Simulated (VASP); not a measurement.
```xyz
3
Lattice="0.0000 2.7730 2.7698 2.7641 0.0000 2.7698 2.7641 2.7730 0.0000" Properties=species:S:1:pos:R:3 pbc="T T T"
Si     1.3821     1.3865     1.3849
Si     4.1462     4.1595     4.1547
Ni     0.0402     0.0000     0.0000
```

The base run (VASP): PBE GGA, plane waves, VASP's PBE PAW potentials (set 64). Run with 400 eV cut-off, 9×9×9 Γ-centred mesh, first-order Methfessel-Paxton smearing of 0.10 eV, potentials Si Ni.

One setting is varied; ΔE counts from the most expensive setting. The base run took about 20 core-seconds. Times come from single runs on busy shared machines, so they are rough: good to a factor of about 2.

Pressures at a finite cut-off, here 400 eV, hold a Pulay part, which this task's highest cut-off puts under 0.2 GPa.

```tsv
setting	cost over the base run	electronic steps	ΔE (meV/atom)	pressure (GPa)
KGAMMA = .TRUE., KSPACING = 0.8, KPOINTS file removed	about 1/5	16	114.3	-5.05
KGAMMA = .TRUE., KSPACING = 0.4, KPOINTS file removed	about 1/2	14	13.2	-7.00
KGAMMA = .TRUE., KSPACING = 0.25, KPOINTS file removed	within a factor of 2	14	-0.1	-6.23
base run	reference	14	-4.4	-6.35
KGAMMA = .TRUE., KSPACING = 0.2, KPOINTS file removed	within a factor of 2	14	-0.5	-6.73
KGAMMA = .FALSE., KSPACING = 0.16, KPOINTS file removed	about 3 times	14	0.0	-6.60
```

Left out are runs that failed, have no time on record or changed the cell.

The compound is NiSi2 in the fluorite structure. The cell was not relaxed at this level, it is distorted from the ideal structure.
